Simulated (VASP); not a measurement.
Given:

```
Al2Eu
1.0
    0.00000     4.06525     4.06525
    4.06525     0.00000     4.06525
    4.06525     4.06525     0.00000
Al Eu
4 2
Cartesian
  5.08156   5.08156   5.08156
  5.08156   3.04894   3.04894
  3.04894   3.04894   5.08156
  3.04894   5.08156   3.04894
  0.00000   0.00000   0.00000
  2.03262   2.03262   2.03262
```
Starting moments (μB, in the order of the record's atoms Al Al Al Al Eu Eu): 0.0 0.0 0.0 0.0 7.0 7.0.

These are PBEsol GGA, VASP's PBE PAW potentials (set 64) (plane waves; VASP 6.6.1) values and carry that method's errors. Run with 300 eV cut-off, 5×5×5 Γ-centred mesh, Gaussian smearing of 0.20 eV, potentials Al Eu.

At this cut-off the stress carries a Pulay error, which pulls relaxed volumes low. Energy and stress use the plane-wave basis of the starting cell.

### Question
The ions, cell shape and volume are relaxed. Give the cell that the relaxation ends in.

### Answer

```
Al2Eu
1.0
    0.00000     3.97274     3.97274
    3.97274     0.00000     3.97274
    3.97274     3.97274     0.00000
Al Eu
4 2
Cartesian
  4.96593   4.96593   4.96593
  4.96593   2.97956   2.97956
  2.97956   2.97956   4.96593
  2.97956   4.96593   2.97956
  0.00000   0.00000   0.00000
  1.98637   1.98637   1.98637
```
Space group Fd-3m (227), at a tolerance of 0.03 Å. The cell ends with -13.90 μB, on the sites 0.01 0.01 0.01 0.01 -6.53 -6.53 μB. The order is still ferromagnetic: without spin–orbit coupling or a field, all spins reversed is the same state, so the flip from the starting sign has no physical meaning.

### Question
How do energy and volume change from the first to the last step?

### Answer
The energy (σ→0) changes by -21.8 meV/atom and the volume by -6.7 %, in 3 ionic steps.

The structure comes from a measured EuAl2 entry of the Crystallography Open Database, whose conditions weren't checked. This run relaxes it. Symmetry was kept, so distortions that lower it aren't found. The run is one of a series of settings (EDIFFG = -0.01, IBRION = 2, ISIF = 3, NSW = 50 against the base run), some of them coarse on purpose.
